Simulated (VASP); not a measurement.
Level of theory: PBE GGA with D4 dispersion, VASP's PBE PAW potentials (set 64) (plane waves; VASP).

VASP input:

File POSCAR:
```
ZrS2
1
    1.8250682491    -3.1611109567     0.0000000000
    1.8250682491     3.1611109567    -0.0000000000
   -0.0000000000    -0.0000000000     5.8178535249
Zr S
1 2
Direct
  0.0000000000   1.0000000000   0.0000000000
  0.3333330000   0.6666670000   0.2500781652
  0.6666670000   0.3333330000   0.7499218348
```

INCAR:
```
ALGO=Normal
EDIFF=1E-7
ENCUT=520
GGA=PE
ICHARG=11
ISMEAR=0
IVDW=13
LASPH=T
LCHARG=F
LMAXMIX=4
LORBIT=11
LREAL=F
LWAVE=F
NELM=100
PREC=Accurate
SIGMA=0.05
SYSTEM=ZrS2
```

### KPOINTS
```
k-points along high-symmetry lines
10
Line-mode
Reciprocal
  0.000000   0.000000   0.000000 ! GAMMA
  0.500000  -0.000000   0.000000 ! M

  0.500000  -0.000000   0.000000 ! M
  0.333333   0.333333   0.000000 ! K

  0.333333   0.333333   0.000000 ! K
  0.000000   0.000000   0.000000 ! GAMMA

  0.000000   0.000000   0.000000 ! GAMMA
  0.000000   0.000000   0.500000 ! A

  0.000000   0.000000   0.500000 ! A
  0.500000  -0.000000   0.500000 ! L

  0.500000  -0.000000   0.500000 ! L
  0.333333   0.333333   0.500000 ! H

  0.333333   0.333333   0.500000 ! H
  0.000000   0.000000   0.500000 ! A

  0.500000  -0.000000   0.500000 ! L
  0.500000  -0.000000   0.000000 ! M

  0.333333   0.333333   0.500000 ! H
  0.333333   0.333333   0.000000 ! K
```

POTCAR, in this order: Zr_sv S (PBE.64 set). Program: vasp_std. Read from the step before: CHGCAR.

Output of the run:

**OSZICAR**
```
       N       E                     dE             d eps       ncg     rms          rms(c)
DAV:   1     0.175089548955E+03    0.17509E+03   -0.12390E+04  2880   0.139E+03
DAV:   2    -0.107101090346E+02   -0.18580E+03   -0.18391E+03  3840   0.319E+02
DAV:   3    -0.206155841101E+02   -0.99055E+01   -0.97934E+01  5168   0.660E+01
DAV:   4    -0.208269993664E+02   -0.21142E+00   -0.21137E+00  3896   0.899E+00
DAV:   5    -0.208334148696E+02   -0.64155E-02   -0.64153E-02  4688   0.117E+00
DAV:   6    -0.208334769079E+02   -0.62038E-04   -0.62038E-04  3856   0.151E-01
DAV:   7    -0.208334792983E+02   -0.23904E-05   -0.23904E-05  4696   0.193E-02
DAV:   8    -0.208334793296E+02   -0.31327E-07   -0.31300E-07  3888   0.281E-03
   1 F= -.21671196E+02 E0= -.21671196E+02  d E =-.605374E-18
```

OUTCAR:
```
 val. band max:        4.8941566736   @ k =   0.0370   0.0370   0.0000

 cond. band min:       5.6854332915   @ k =   0.5000   0.0000   0.5000



 k-point     1 :       0.0000    0.0000    0.0000
  band No.  band energies     occupation
      1     -44.1539      2.00000
      2     -22.2249      2.00000
      3     -22.0642      2.00000
      4     -22.0642      2.00000
      5      -7.9493      2.00000
      6      -6.4112      2.00000
      7       0.2949      2.00000
      8       2.0177      2.00000
      9       2.0177      2.00000
     10       4.7264      2.00000
     11       4.7264      2.00000
     12       4.8899      2.00000
     13       6.3897      0.00000
     14       6.3898      0.00000
     15       7.1240      0.00000
     16       9.6765      0.00000

 k-point     2 :       0.0556    0.0000    0.0000
  band No.  band energies     occupation
      1     -44.1533      2.00000
      2     -22.2231      2.00000
      3     -22.0727      2.00000
      4     -22.0660      2.00000
      5      -7.9164      2.00000
      6      -6.4201      2.00000
      7       0.3398      2.00000
      8       1.9836      2.00000
      9       2.0380      2.00000
     10       4.4893      2.00000
     11       4.6220      2.00000
     12       4.8941      2.00000
     13       6.4382      0.00000
     14       6.5081      0.00000
     15       7.1552      0.00000
     16       9.5446      0.00000

 k-point     3 :       0.1111    0.0000    0.0000
  band No.  band energies     occupation
      1     -44.1516      2.00000
      2     -22.2178      2.00000
      3     -22.0972      2.00000
      4     -22.0712      2.00000
      5      -7.8204      2.00000
      6      -6.4454      2.00000
      7       0.4712      2.00000
      8       1.8995      2.00000
      9       2.0945      2.00000
     10       3.9328      2.00000
     11       4.3837      2.00000
     12       4.8719      2.00000
     13       6.4662      0.00000
     14       6.7835      0.00000
...
```

The density is held fixed in this step, so its total energy and stress have no physical meaning.

The compound is ZrS2 in the 1T layered structure. It was relaxed first.
